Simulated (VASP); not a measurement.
Output of a VASP run:

OUTCAR:
```
 ion  position               nearest neighbor table
   1  0.000  0.500  0.278-   2 2.77   2 2.77   2 2.77   2 2.77
   2  0.500  0.000  0.340-   1 2.77   1 2.77   1 2.77   1 2.77   3 2.80   3 2.80   3 2.80   3 2.80
  LATTYP: Found a simple tetragonal cell.
 ALAT       =     2.8048974085
 C/A-ratio  =    11.0683840702
 Subroutine PRICEL returns:
 Original cell was already a primitive cell.
 Subroutine GETGRP returns: Found 16 space group operations
The static configuration has the point symmetry D_2d.
 The point group associated with its full space group is D_4h.
The dynamic configuration has the point symmetry D_2d.
 Subroutine INISYM returns: Found 16 space group operations
 Subroutine IBZKPT returns following result:
 Found     21 irreducible k-points:

 Following reciprocal coordinates:
            Coordinates               Weight
  0.000000  0.000000  0.000000      1.000000
  0.100000  0.000000  0.000000      4.000000
  0.200000  0.000000  0.000000      4.000000
  0.300000  0.000000  0.000000      4.000000
  0.400000  0.000000  0.000000      4.000000
  0.500000  0.000000  0.000000      2.000000
  0.100000  0.100000  0.000000      4.000000
  0.200000  0.100000  0.000000      8.000000
  0.300000  0.100000  0.000000      8.000000
  0.400000  0.100000  0.000000      8.000000
  0.500000  0.100000  0.000000      4.000000
  0.200000  0.200000  0.000000      4.000000
  0.300000  0.200000  0.000000      8.000000
  0.400000  0.200000  0.000000      8.000000
  0.500000  0.200000  0.000000      4.000000
  0.300000  0.300000  0.000000      4.000000
  0.400000  0.300000  0.000000      8.000000
  0.500000  0.300000  0.000000      4.000000
  0.400000  0.400000  0.000000      4.000000
  0.500000  0.400000  0.000000      4.000000
  0.500000  0.500000  0.000000      1.000000
   k-points           NKPTS =     21   k-points in BZ     NKDIM =     21   number of bands    NBANDS=     48
   number of dos      NEDOS =    301   number of ions     NIONS =      8
   total plane-waves  NPLWV =  31360
   dimension x,y,z NGX =    14 NGY =   14 NGZ =  160
   dimension x,y,z NGXF=    28 NGYF=   28 NGZF=  320
   ions per type =               8
   PREC   = normal    normal or accurate (medium, high low for compatibility)
   ISTART =      1    job   : 0-new  1-cont  2-samecut
   ICHARG =      0    charge: 1-file 2-atom 10-const
   ISPIN  =      1    spin polarized calculation?
   LNONCOLLINEAR =      F non collinear calculations
   LSORBIT =      F    spin-orbit coupling
   INIWAV =      1    electr: 0-lowe 1-rand  2-diag
   ENCUT  =  400.0 eV  29.40 Ry    5.42 a.u.   4.57  4.57 50.63*2*pi/ulx,y,z
   NELM   =    100;   NELMIN=  4; NELMDL=  0     # of ELM steps
   EDIFF  = 0.1E-05   stopping-criterion for ELM
   LREAL  =      F    real-space projection
   NLSPLINE    = F    spline interpolate recip. space projectors
   LMAXMIX     =    6 max onsite mixed and CHGCAR
   VOSKOWN=      0    Vosko Wilk Nusair interpolation
   EDIFFG = 0.1E-04   stopping-criterion for IOM
   NSW    =      0    number of steps for IOM
   NBLOCK =      1;   KBLOCK =      1    inner block; outer block
   IBRION =     -1    ionic relax: 0-MD 1-quasi-New 2-CG
   NFREE  =      0    steps in history (QN), initial steepest desc. (CG)
   ISIF   =      2    stress and relaxation
   ISYM   =      2    0-nonsym 1-usesym 2-fastsym
   TEIN   =    0.0    initial temperature
   TEBEG  =    0.0;   TEEND  =   0.0 temperature during run
   SMASS  =  -3.00    Nose mass-parameter (am)
   PSTRESS=    0.0 pullay stress
   NELECT =      80.0000    total number of electrons
   EFERMI =   0.00;   METHOD = LEGACY
   ISMEAR =     1;   SIGMA  =   0.10  broadening in eV -4-tet -1-fermi 0-gaus
   IALGO  =     38    algorithm
   LDIAG  =      T    sub-space diagonalisation (order eigenvalues)
   IMIX   =      4    mixing-type and parameters
     AMIX     =   0.40;   BMIX     =  1.00
     AMIX_MAG =   1.60;   BMIX_MAG =  1.00
     AMIN     =   0.10
   GGA     = PE    functional components
...
```

### OSZICAR
```
       N       E                     dE             d eps       ncg     rms          rms(c)
DAV:   1    -0.469748806851E+02   -0.46975E+02   -0.63946E-02  2704   0.127E+00    0.174E+00
DAV:   2    -0.499229940970E+02   -0.29481E+01   -0.10662E+01  2808   0.173E+01    0.158E+01
DAV:   3    -0.469626906626E+02    0.29603E+01   -0.59038E+00  3032   0.144E+01    0.148E+00
DAV:   4    -0.469537931288E+02    0.88975E-02   -0.12730E-01  2304   0.169E+00    0.466E-01
DAV:   5    -0.469537694433E+02    0.23685E-04   -0.53507E-03  2344   0.358E-01    0.333E-01
DAV:   6    -0.469532581047E+02    0.51134E-03   -0.11165E-03  2464   0.205E-01    0.184E-01
DAV:   7    -0.469531550597E+02    0.10305E-03   -0.28109E-04  2320   0.102E-01    0.851E-02
DAV:   8    -0.469531122288E+02    0.42831E-04   -0.80195E-05  2440   0.537E-02    0.240E-02
DAV:   9    -0.469531133155E+02   -0.10866E-05   -0.73445E-06  2216   0.151E-02    0.200E-02
DAV:  10    -0.469531134818E+02   -0.16638E-06   -0.28065E-06  1360   0.880E-03
   1 F= -.46953113E+02 E0= -.46953759E+02  d E =0.193693E-02
```

### OUTCAR
```
------------------------ aborting loop because EDIFF is reached ----------------------------------------
  FORCE on cell =-STRESS in cart. coord.  units (eV):
  Direction    XX          YY          ZZ          XY          YZ          ZX
  --------------------------------------------------------------------------------------
  Total       -3.5330378     -3.5330378     -0.7008211      0.0000000      0.0000000      0.0000000
  in kB      -23.1752112    -23.1752112     -4.5970853      0.0000000      0.0000000      0.0000000
  external PRESSURE =     -16.9825026 kB  Pullay stress =       0.0000000 kB
  volume of cell :      244.25
      direct lattice vectors                 reciprocal lattice vectors
     2.804897409  0.000000000  0.000000000     0.356519278  0.000000000  0.000000000
     0.000000000  2.804897409  0.000000000     0.000000000  0.356519278  0.000000000
     0.000000000  0.000000000 31.045681795     0.000000000  0.000000000  0.032210599
 POSITION                                       TOTAL-FORCE (eV/Angst)
 -----------------------------------------------------------------------------------
      0.00000      1.40245      8.61586        -0.000000      0.000000      0.018795
      1.40245      0.00000     10.55208         0.000000     -0.000000      0.018556
      0.00000      1.40245     12.53416        -0.000000     -0.000000      0.023515
      1.40245      0.00000     14.52605         0.000000     -0.000000      0.007550
      0.00000      1.40245     16.51963        -0.000000      0.000000     -0.007550
      1.40245      0.00000     18.51153        -0.000000     -0.000000     -0.023515
      0.00000      1.40245     20.49360        -0.000000      0.000000     -0.018556
      1.40245      0.00000     22.42982         0.000000     -0.000000     -0.018795
 -----------------------------------------------------------------------------------
    total drift:                                0.000000      0.000000      0.000000
  FREE ENERGIE OF THE ION-ELECTRON SYSTEM (eV)
  ---------------------------------------------------
  free  energy   TOTEN  =       -46.9531134818 eV

  energy  without entropy=      -46.9550504132  energy(sigma->0) =      -46.95375913

 total charge

# of ion       s       p       d       tot
------------------------------------------
    1        0.614   0.395   8.034   9.042
    2        0.619   0.575   8.013   9.208
    3        0.618   0.568   8.019   9.205
    4        0.617   0.563   8.021   9.200
    5        0.617   0.563   8.021   9.200
    6        0.618   0.568   8.019   9.205
    7        0.619   0.575   8.013   9.208
    8        0.614   0.395   8.034   9.042
--------------------------------------------------
tot          4.937   4.201  64.172  73.311
```
(Selected blocks of OUTCAR.)

POSCAR:
```
Pt(100) slab
1
    2.8048974085     0.0000000000     0.0000000000
    0.0000000000     2.8048974085     0.0000000000
    0.0000000000     0.0000000000    31.0456817948
Pt
8
Direct
  1.0000000000   0.5000000000   0.2775220244
  0.5000000000   0.0000000000   0.3398888325
  0.0000000000   0.5000000000   0.4037326587
  0.5000000000   0.0000000000   0.4678928823
  0.0000000000   0.5000000000   0.5321071177
  0.5000000000   0.0000000000   0.5962673413
  0.0000000000   0.5000000000   0.6601111675
  0.5000000000   0.0000000000   0.7224779756
```

Reconstruct the remaining input files.

Several could match; the one computed here: the input of the run itself, PBE GGA, plane waves, VASP's PBE PAW potentials (set 64).

KPOINTS:
```
Automatic mesh
0
Gamma
10 10 1
0 0 0
```

**INCAR**
```
ALGO = Normal
DIPOL = 0.5 0.5 0.5
EDIFF = 1E-6
ENCUT = 400
GGA = PE
IDIPOL = 3
ISMEAR = 1
LASPH = .TRUE.
LCHARG = .FALSE.
LDIPOL = .TRUE.
LMAXMIX = 6
LORBIT = 11
LREAL = .FALSE.
LVHAR = .TRUE.
LWAVE = .FALSE.
NELM = 100
NELMIN = 4
PREC = Normal
SIGMA = 0.1
SYSTEM = Pt(100) slab
```

POTCAR, in this order: Pt (PBE.64 set). Program: vasp_std. Read from the step before: WAVECAR.

The cell is a thin slab with vacuum, built from Pt (fcc): (100) face.
